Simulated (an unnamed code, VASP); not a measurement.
# Cross-check of Si2SnH2S (H-SiSi-H chair under honeycomb SnS, AC) between VASP and the unnamed code, part 2 of 2

One calculation is typed for both programs; each brings its own data sets. How far apart do they land? Of the first pair: The structure shown is the start of the unnamed-code relaxation below; VASP solves that cell, so the two are compared at the walk's first step.

VASP 6.6.1 and the unnamed code.

So far: The structure; the unnamed code: relaxation, PBE with D4.

## 3. VASP: single point, PBE with D4, start cell, pair 1

Level of this step: PBE with D4; plane waves and PAW (H, Si, S, Sn_d) (VASP).

The same cell, functional, mesh and smearing now go to VASP, with its own data sets.

Lines of VASP's logs that name or quote its potential files are left out.

Contents of INCAR:

```
SYSTEM = Si2SnH2S
PREC = Accurate
ENCUT = 400
EDIFF = 1E-06
NELM = 120
ISMEAR = -1
SIGMA = 0.05
LREAL = .FALSE.
ALGO = Normal
GGA = PE
IVDW = 13
NBANDS = 21
LORBIT = 11
LWAVE = .FALSE.
LCHARG = .FALSE.
ISIF = 2
LDIPOL = .TRUE.
IDIPOL = 3
DIPOL = 0.5 0.5 0.492
LVHAR = .TRUE.
LASPH = .TRUE.
GGA_COMPAT = .FALSE.
EFERMI = MIDGAP
NELMDL = -8
KPAR = 2
```

Contents of POSCAR:

```
Si2SnH2S
1.0
    3.7065000000      0.0000000000      0.0000000000
   -1.8532500000      3.2099230000      0.0000000000
    0.0000000000      0.0000000000     46.3900000000
H Si S Sn
2 2 1 1
Direct
    0.6666667186      0.3333334372      0.4171157577
    0.3333333853      0.6666667705      0.4942875620
    0.6666667186      0.3333334372      0.4477258030
    0.3333333853      0.6666667705      0.4636775167
    0.3333333853      0.6666667705      0.5514119422
    0.0000000520      0.0000001038      0.5828842423
```

Contents of KPOINTS:

```
Automatic mesh
0
Gamma
12 12 1
0 0 0
```

The projector-augmented-wave data sets are H, Si, S and Sn_d (PBE family, release 64).

On the command line:

```bash
> mpirun -np 2 vasp_std
```

Numbers of over 12 decimals in the logs are rounded to 6 here.

Log:

```text
[banner, memory and clock lines left out]
running    2 mpi-ranks, on    1 nodes
 distrk:  each k-point on    1 cores,    2 groups
 distr:  one band on    1 cores,    1 groups

 POSCAR found type information on POSCAR H SiS Sn
 POSCAR found :  4 types and       6 ions
 LDA part: xc-table for (Slater+PW92), standard interpolation
 POSCAR, INCAR and KPOINTS ok, starting setup
 FFT: planning ... GRIDC
 FFT: planning ... GRID_SOFT
 FFT: planning ... GRID
 WAVECAR not read
 entering main loop
       N       E                     dE             d eps       ncg     rms          rms(c)
DAV:   1     0.174640433375E+03    0.17464E+03   -0.99579E+03   966   0.827E+02
DAV:   2    -0.524371564259E+01   -0.17988E+03   -0.17351E+03  1138   0.207E+02
DAV:   3    -0.262145126557E+02   -0.20971E+02   -0.20648E+02   983   0.789E+01
DAV:   4    -0.271967848153E+02   -0.98227E+00   -0.97757E+00  1042   0.200E+01
DAV:   5    -0.272264577603E+02   -0.29673E-01   -0.29660E-01  1157   0.332E+00
DAV:   6    -0.272273303947E+02   -0.87263E-03   -0.87261E-03  1175   0.572E-01
DAV:   7    -0.272273479410E+02   -0.17546E-04   -0.17546E-04  1205   0.739E-02
DAV:   8    -0.272273484444E+02   -0.50345E-06   -0.50308E-06  1159   0.114E-02    0.969E+00
DAV:   9    -0.261326128347E+02    0.10947E+01   -0.15810E+00  1222   0.774E+00    0.666E+00
DAV:  10    -0.257804180705E+02    0.35219E+00   -0.99930E-01   933   0.529E+00    0.108E+00
DAV:  11    -0.257779740313E+02    0.24440E-02   -0.13463E-01   973   0.225E+00    0.532E-01
DAV:  12    -0.257733716927E+02    0.46023E-02   -0.17478E-02  1056   0.821E-01    0.298E-01
DAV:  13    -0.257704598687E+02    0.29118E-02   -0.73520E-03  1034   0.578E-01    0.136E-01
DAV:  14    -0.257699588189E+02    0.50105E-03   -0.32548E-03   989   0.274E-01    0.889E-02
[...]
DAV:  21    -0.257701337092E+02   -0.55465E-04   -0.34507E-06   902   0.831E-03    0.252E-03
DAV:  22    -0.257701673585E+02   -0.33649E-04   -0.29201E-06   790   0.600E-03    0.220E-03
DAV:  23    -0.257702100252E+02   -0.42667E-04   -0.12584E-06   719   0.503E-03    0.822E-04
DAV:  24    -0.257702350161E+02   -0.24991E-04   -0.11165E-06   770   0.351E-03    0.780E-04
DAV:  25    -0.257702497177E+02   -0.14702E-04   -0.64155E-07   760   0.223E-03    0.384E-04
DAV:  26    -0.257702517006E+02   -0.19828E-05   -0.33485E-08   705   0.100E-03    0.336E-04
DAV:  27    -0.257702544546E+02   -0.27540E-05   -0.40103E-08   695   0.757E-04    0.166E-04
DAV:  28    -0.257702553980E+02   -0.94339E-06   -0.14001E-08   672   0.473E-04
   1 F= -.26739016E+02 E0= -.26738895E+02  d E =-.242178E-03
```

From OUTCAR (step 3):

```text
ion  position               nearest neighbor table
   1  0.667  0.333  0.417-   3 1.42
   2  0.333  0.667  0.494-   4 1.42
   3  0.667  0.333  0.448-   1 1.42   4 2.26   4 2.26   4 2.26
   4  0.333  0.667  0.464-   2 1.42   3 2.26   3 2.26   3 2.26
   5  0.333  0.667  0.551-   6 2.59   6 2.59   6 2.59
   6  0.000  0.000  0.583-   5 2.59   5 2.59   5 2.59

  LATTYP: Found a hexagonal cell.
 ALAT       =     3.7065000000
 C/A-ratio  =    12.5158505328

 Subroutine GETGRP returns: Found  6 space group operations
 (whereof  6 operations were pure point group operations)

The static configuration has the point symmetry C_3v.

 Found     19 irreducible k-points:

   k-points           NKPTS =     19   k-points in BZ     NKDIM =     19   number of bands    NBANDS=     21

   dimension x,y,z NGX =    24 NGY =   24 NGZ =  320
   dimension x,y,z NGXF=    48 NGYF=   48 NGZF=  640

   ENCUT  =  400.0 eV  29.40 Ry    5.42 a.u.   6.04  6.04 75.65*2*pi/ulx,y,z

   NELECT =      30.0000    total number of electrons

 k-points in reciprocal lattice and weights: Automatic mesh
   0.00000000  0.00000000  0.00000000       0.007
   0.08333333 -0.00000000  0.00000000       0.042
   0.16666667  0.00000000  0.00000000       0.042
   0.25000000 -0.00000000  0.00000000       0.042
   0.33333333  0.00000000  0.00000000       0.042
   0.41666667  0.00000000  0.00000000       0.042
   0.50000000 -0.00000000  0.00000000       0.021
   0.08333333  0.08333333  0.00000000       0.042
   0.16666667  0.08333333  0.00000000       0.083
[...]
0.33333333  0.25000000  0.00000000       0.083
   0.33333333  0.33333333  0.00000000       0.014

 dipolmoment           0.000000      0.000000     -0.069447 electrons x Angstroem

 average (electrostatic) potential at core
       1 -39.2486       2 -39.3049       3 -90.9083       4 -90.8901       5 -94.8642
       6-110.2564

 E-fermi :  -2.3399

 k-point     1 :       0.0000    0.0000    0.0000
  band No.  band energies     occupation
    ...
     11      -4.8874      2.00000
     12      -4.8874      2.00000
     13      -4.4749      2.00000
     14      -2.5589      1.97528
     15      -2.5589      1.97528
     16      -1.5162      0.00000
     17       0.0367      0.00000
     18       0.8811      0.00000
     19       1.2006      0.00000
     20       1.2006      0.00000
    ...

 k-point     2 :       0.0833   -0.0000    0.0000
  band No.  band energies     occupation
    ...
     11      -5.2830      2.00000
     12      -4.9769      2.00000
     13      -4.4369      2.00000
     14      -3.2223      2.00000
     15      -2.7405      1.99934
     16      -1.1917      0.00000
     17       0.3941      0.00000
     18       0.7982      0.00000
     19       1.0169      0.00000
     20       1.3465      0.00000
    ...

 k-point     3 :       0.1667    0.0000    0.0000
  band No.  band energies     occupation
    ...
     11      -5.6828      2.00000
     12      -5.2049      2.00000
     13      -4.4732      2.00000
     14      -4.3207      2.00000
     15      -3.1426      2.00000
     16      -0.8763      0.00000
     17       0.2528      0.00000
     18       0.3390      0.00000
     19       1.3611      0.00000
     20       1.3653      0.00000
    ...

  DFT-D4 for vdW energy calculation

  Edisp (eV):   -0.96876

  Total       3.82697     3.82697     5.50061     0.00000     0.00000     0.00000
  in kB      11.10918    11.10918    15.96755     0.00000     0.00000     0.00000
  external pressure =       12.73 kB  Pullay stress =        0.00 kB

  energy-cutoff  :      400.00
  volume of cell :      551.93
      direct lattice vectors                 reciprocal lattice vectors
     3.706500000  0.000000000  0.000000000     0.269796304  0.155766976  0.000000000
    -1.853250000  3.209923000  0.000000000     0.000000000  0.311533953  0.000000000
     0.000000000  0.000000000 46.390000000     0.000000000  0.000000000  0.021556370

 POSITION                                       TOTAL-FORCE (eV/Angst)
 -----------------------------------------------------------------------------------
      1.85325      1.06997     19.35000        -0.000000     -0.000000     -1.575430
      0.00000      2.13995     22.93000         0.000000     -0.000000      1.492833
      1.85325      1.06997     20.77000        -0.000000     -0.000000      0.891157
      0.00000      2.13995     21.51000         0.000000     -0.000000     -0.913845
      0.00000      2.13995     25.58000         0.000000     -0.000000     -0.136414
      0.00000      0.00000     27.04000        -0.000000      0.000000      0.241699
 -----------------------------------------------------------------------------------
    total drift:                               -0.000000     -0.000432     -0.000714

  FREE ENERGIE OF THE ION-ELECTRON SYSTEM (eV)
  ---------------------------------------------------
  free  energy   TOTEN  =       -26.7390157622 eV

  energy  without entropy=      -26.7387735838  energy(sigma->0) =      -26.73889467

 vacuum level on the upper side and lower side of the slab         1.187         2.242

 total charge
# of ion       s       p       d       tot
------------------------------------------
    1        0.598   0.017   0.000   0.614
    2        0.597   0.017   0.000   0.615
    3        0.749   1.065   0.000   1.814
    4        0.750   1.067   0.000   1.818
    5        1.365   2.323   0.000   3.688
    6        1.296   0.878  10.001  12.175
--------------------------------------------------
tot          5.355   5.367  10.001  20.724

[... 3 further parts left out ...]
```

## 4. Differences

Known differences besides the potentials themselves: the unnamed code cuts the interaction across the vacuum, VASP repeats the sheet with a dipole correction (LDIPOL); the cutoff is 420 eV in the unnamed code and 400 eV in VASP. Total energies have different zeros and are not compared.

Forces (eV/Å; atoms numbered as in POSCAR):

```
atom       unnamed x, y, z          VASP x, y, z
  H1  0.000, 0.000, -1.580  0.000, 0.000, -1.575
  H2   0.000, 0.000, 1.497   0.000, 0.000, 1.493
 Si3   0.000, 0.000, 0.895   0.000, 0.000, 0.891
 Si4  0.000, 0.000, -0.913  0.000, 0.000, -0.914
  S5  0.000, 0.000, -0.126  0.000, 0.000, -0.136
 Sn6   0.000, 0.000, 0.226   0.000, 0.000, 0.242
```

The forces differ by 4.8 meV/Å r.m.s., which is 0.8 % of the r.m.s. force of 0.597 eV/Å (both taken over all components). Where the cell holds vacuum, a pressure given here is an average over it and none of the material.

## 5. The unnamed code: relaxation, PBE with D4

This run makes the geometry at which the two programs are then compared.

The structure compared here is the end of the unnamed-code relaxation.

This is the run of step 2 again, met here at its other cell.

## 6. VASP: single point, PBE with D4, relaxed cell, pair 2

The same cell, functional, mesh and smearing now go to VASP, with its own data sets.

INCAR is that of step 3.

Contents of POSCAR:

```
Si2SnH2S
1.0
    3.8138320451      0.0000000000      0.0000000000
   -1.9069160226      3.3028754368      0.0000000000
    0.0000000000      0.0000000000     46.3900000022
H Si S Sn
2 2 1 1
Direct
    0.6666666666      0.3333333334      0.4130236051
    0.3333333333      0.6666666667      0.4938499007
    0.6666666666      0.3333333334      0.4453674321
    0.3333333333      0.6666666667      0.4615187111
    0.3333333333      0.6666666667      0.5562640504
    1.0000000000      0.0000000000      0.5870791245
```

KPOINTS is that of step 3.

On the command line:

```bash
> mpirun -np 2 vasp_std
```

Log:

```text
[... set-up lines as in an earlier step ...]
 entering main loop
       N       E                     dE             d eps       ncg     rms          rms(c)
DAV:   1     0.169871897358E+03    0.16987E+03   -0.98604E+03   982   0.819E+02
DAV:   2    -0.465468912406E+01   -0.17453E+03   -0.16820E+03  1112   0.204E+02
DAV:   3    -0.262975855869E+02   -0.21643E+02   -0.21346E+02  1022   0.775E+01
DAV:   4    -0.272911056257E+02   -0.99352E+00   -0.98824E+00  1021   0.195E+01
[...]
DAV:  27    -0.260662051679E+02   -0.34151E-05   -0.59772E-08   715   0.728E-04    0.272E-04
DAV:  28    -0.260662066646E+02   -0.14967E-05   -0.24566E-08   681   0.503E-04    0.121E-04
DAV:  29    -0.260662073064E+02   -0.64181E-06   -0.84997E-09   636   0.359E-04
   1 F= -.26983916E+02 E0= -.26983876E+02  d E =-.795339E-04
```

OUTCAR, selected parts (step 6):

```text
  Edisp (eV):   -0.91771

  Total      -0.14349    -0.14349    -0.11666     0.00000    -0.00000     0.00000
  in kB      -0.39342    -0.39342    -0.31986     0.00000    -0.00000     0.00000
  external pressure =       -0.37 kB  Pullay stress =        0.00 kB

 POSITION                                       TOTAL-FORCE (eV/Angst)
 -----------------------------------------------------------------------------------
      1.90692      1.10096     19.16017        -0.000000      0.000000      0.005728
     -0.00000      2.20192     22.90970         0.000000      0.000000     -0.006168
      1.90692      1.10096     20.66060        -0.000000     -0.000000     -0.003311
     -0.00000      2.20192     21.40985        -0.000000     -0.000000     -0.001393
     -0.00000      2.20192     25.80509        -0.000000      0.000000     -0.012262
      0.00000      0.00000     27.23460         0.000000      0.000000      0.017406
 -----------------------------------------------------------------------------------
    total drift:                                0.000000     -0.000000     -0.000949

  FREE ENERGIE OF THE ION-ELECTRON SYSTEM (eV)
  ---------------------------------------------------
  free  energy   TOTEN  =       -26.9839155091 eV

  energy  without entropy=      -26.9838359753  energy(sigma->0) =      -26.98387574

[... 1 part as in an earlier step ...]

[... 2 further parts left out ...]
[key lines of the parts left out:]
E-fermi :  -2.4992
```

## 7. Comparison

The two programs side by side:

```
              quantity  unnamed  VASP  difference
gap on the k mesh (eV)   0.619  0.640      -0.022
```

The largest component of a force difference here is 18 meV/Å. A gap on the mesh is an upper bound, since the band edges may lie between its points. Where the cell holds vacuum, a pressure given here is an average over it and none of the material.

## 8. Summary of results

* r.m.s. force difference (single point, PBE with D4, start cell, pair 1): 0.80 % of the r.m.s. force
* difference in gap on the k mesh (single point, PBE with D4, relaxed cell, pair 2): -0.022 eV

In words: The difference in gap on the k mesh is -0.022 eV (single point, PBE with D4, relaxed cell, pair 2), within the 0.08 eV picked in this series as the mark of a large difference. How closely two codes agree says nothing of how well the functional describes the real material.

[Lines on the potential files, build, host, timing and source positions are cut from VASP's logs without a mark.]

[Logs are printed without paths, hosts, clocks, repeated set-up lines and the standing remarks that a program may print on its own settings, such as how far it seeks lower states.]

[Hosts, paths, dates, database ids (printed as entryN), source tags and the programs' standing remarks are cut or masked in the printed files.]

[VASP runs that did not converge can be left out without a line of their own.]
